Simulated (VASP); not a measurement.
These are HSEsol screened hybrid, VASP's PBE PAW potentials (set 64) (plane waves; VASP 6.6.1) values and carry that method's errors.

VASP ran on this input.

KPOINTS:
```
Automatic mesh
0
Gamma
8 8 8
0 0 0
```

### INCAR
```
SYSTEM = BP
PREC = Accurate
ENCUT = 520
EDIFF = 1E-6
NELM = 60
ALGO = Normal
LREAL = .FALSE.
LASPH = .TRUE.
ISMEAR = 0
SIGMA = 0.05
GGA = PS
HFSCREEN = 0.2
AEXX = 0.25
LHFCALC = .TRUE.
PRECFOCK = Fast
ISYM = 3
LWAVE = .FALSE.
LCHARG = .FALSE.
ISIF = 2
```

### POSCAR
```
BP
1
    0.0000000000     2.2267423042     2.2267423042
    2.2267423042     0.0000000000     2.2267423042
    2.2267423042     2.2267423042     0.0000000000
B P
1 1
Direct
  0.0000000000   0.0000000000   0.0000000000
  0.2500000000   0.2500000000   0.2500000000
```

POTCAR, in this order: B P (PBE.64 set). Program: vasp_std. Read from the step before: WAVECAR.

The run wrote:

### OUTCAR
```
 ion  position               nearest neighbor table
   1  0.000  0.000  0.000-   2 1.93   2 1.93   2 1.93   2 1.93
   2  0.250  0.250  0.250-   1 1.93   1 1.93   1 1.93   1 1.93
  LATTYP: Found a face centered cubic cell.
 ALAT       =     4.4534846084
 Subroutine PRICEL returns:
 Original cell was already a primitive cell.
 Subroutine GETGRP returns: Found 24 space group operations
The static configuration has the point symmetry T_d .
The dynamic configuration has the point symmetry T_d .
 Subroutine INISYM returns: Found 24 space group operations
 Subroutine IBZKPT returns following result:
 Found     29 irreducible k-points:

 Following reciprocal coordinates:
            Coordinates               Weight
  0.000000  0.000000  0.000000      1.000000
  0.125000  0.000000  0.000000      8.000000
  0.250000  0.000000  0.000000      8.000000
  0.375000  0.000000  0.000000      8.000000
  0.500000  0.000000  0.000000      4.000000
  0.125000  0.125000  0.000000      6.000000
  0.250000  0.125000  0.000000     24.000000
  0.375000  0.125000  0.000000     24.000000
  0.500000  0.125000  0.000000     24.000000
 -0.375000  0.125000  0.000000     24.000000
 -0.250000  0.125000  0.000000     24.000000
 -0.125000  0.125000  0.000000     12.000000
  0.250000  0.250000  0.000000      6.000000
  0.375000  0.250000  0.000000     24.000000
  0.500000  0.250000  0.000000     24.000000
 -0.375000  0.250000  0.000000     24.000000
 -0.250000  0.250000  0.000000     12.000000
  0.375000  0.375000  0.000000      6.000000
  0.500000  0.375000  0.000000     24.000000
 -0.375000  0.375000  0.000000     12.000000
  0.500000  0.500000  0.000000      3.000000
  0.375000  0.250000  0.125000     24.000000
  0.500000  0.250000  0.125000     48.000000
 -0.375000  0.250000  0.125000     24.000000
  0.500000  0.375000  0.125000     24.000000
 -0.375000  0.375000  0.125000     48.000000
 -0.250000  0.375000  0.125000     24.000000
 -0.375000  0.500000  0.125000     12.000000
 -0.250000  0.500000  0.250000      6.000000
 Subroutine IBZKPT_HF returns following result:
   k-points           NKPTS =     29   k-points in BZ     NKDIM =    512   number of bands    NBANDS=      8
   number of dos      NEDOS =    301   number of ions     NIONS =      2
   total plane-waves  NPLWV =  13824
   dimension x,y,z NGX =    24 NGY =   24 NGZ =   24
   dimension x,y,z NGXF=    48 NGYF=   48 NGZF=   48
   ions per type =               1   1
   PREC   = accura    normal or accurate (medium, high low for compatibility)
   ISTART =      1    job   : 0-new  1-cont  2-samecut
   ICHARG =      0    charge: 1-file 2-atom 10-const
   ISPIN  =      1    spin polarized calculation?
   LNONCOLLINEAR =      F non collinear calculations
   LSORBIT =      F    spin-orbit coupling
   INIWAV =      1    electr: 0-lowe 1-rand  2-diag
   ENCUT  =  520.0 eV  38.22 Ry    6.18 a.u.   5.86  5.86  5.86*2*pi/ulx,y,z
   NELM   =     60;   NELMIN=  2; NELMDL=  0     # of ELM steps
   EDIFF  = 0.1E-05   stopping-criterion for ELM
   LREAL  =      F    real-space projection
   NLSPLINE    = F    spline interpolate recip. space projectors
   LMAXMIX     =    2 max onsite mixed and CHGCAR
   VOSKOWN=      0    Vosko Wilk Nusair interpolation
   EDIFFG = 0.1E-04   stopping-criterion for IOM
   NSW    =      0    number of steps for IOM
   NBLOCK =      1;   KBLOCK =      1    inner block; outer block
   IBRION =     -1    ionic relax: 0-MD 1-quasi-New 2-CG
   NFREE  =      0    steps in history (QN), initial steepest desc. (CG)
   ISIF   =      2    stress and relaxation
   ISYM   =      3    0-nonsym 1-usesym 2-fastsym
   TEIN   =    0.0    initial temperature
   TEBEG  =    0.0;   TEEND  =   0.0 temperature during run
...
```

### OSZICAR
```
       N       E                     dE             d eps       ncg     rms          rms(c)
DAV:   1    -0.153548997544E+02   -0.15355E+02   -0.23886E-01   528   0.406E+00    0.124E+00
DAV:   2    -0.153557551723E+02   -0.85542E-03   -0.30127E-03   664   0.466E-01    0.842E-01
DAV:   3    -0.153553909650E+02    0.36421E-03   -0.44124E-04   592   0.156E-01    0.480E-01
DAV:   4    -0.153552873445E+02    0.10362E-03   -0.10199E-04   568   0.800E-02    0.267E-01
DAV:   5    -0.153552532388E+02    0.34106E-04   -0.19656E-05   592   0.377E-02    0.146E-01
DAV:   6    -0.153552416479E+02    0.11591E-04   -0.57039E-06   624   0.199E-02    0.793E-02
DAV:   7    -0.153552379461E+02    0.37018E-05   -0.16592E-06   472   0.110E-02    0.432E-02
DAV:   8    -0.153552367251E+02    0.12210E-05   -0.48597E-07   304   0.654E-03    0.235E-02
DAV:   9    -0.153552363157E+02    0.40934E-06   -0.16843E-07   288   0.394E-03
   1 F= -.15355236E+02 E0= -.15355236E+02  d E =-.842780E-14
```

OUTCAR:
```
------------------------ aborting loop because EDIFF is reached ----------------------------------------
  FORCE on cell =-STRESS in cart. coord.  units (eV):
  Direction    XX          YY          ZZ          XY          YZ          ZX
  --------------------------------------------------------------------------------------
  Total        0.8828993      0.8828993      0.8828993     -0.0000000      0.0000000     -0.0000000
  in kB       64.0592536     64.0592536     64.0592536     -0.0000000      0.0000000     -0.0000000
  external PRESSURE =      64.0592536 kB  Pullay stress =       0.0000000 kB
  volume of cell :       22.08
      direct lattice vectors                 reciprocal lattice vectors
     0.000000000  2.226742304  2.226742304    -0.224543271  0.224543271  0.224543271
     2.226742304  0.000000000  2.226742304     0.224543271 -0.224543271  0.224543271
     2.226742304  2.226742304  0.000000000     0.224543271  0.224543271 -0.224543271
  FREE ENERGIE OF THE ION-ELECTRON SYSTEM (eV)
  ---------------------------------------------------
  free  energy   TOTEN  =       -15.3552363157 eV

  energy  without entropy=      -15.3552363157  energy(sigma->0) =      -15.35523632

  exchange ACFDT corr.  =         0.00000000  see jH, gK, PRB 81, 115126
```
(Selected blocks of OUTCAR.)

The compound is BP in the zinc blende structure. This cell is one point of a volume scan, at 0.94 of the reference volume. The cell's shape comes from a PBE relaxation.
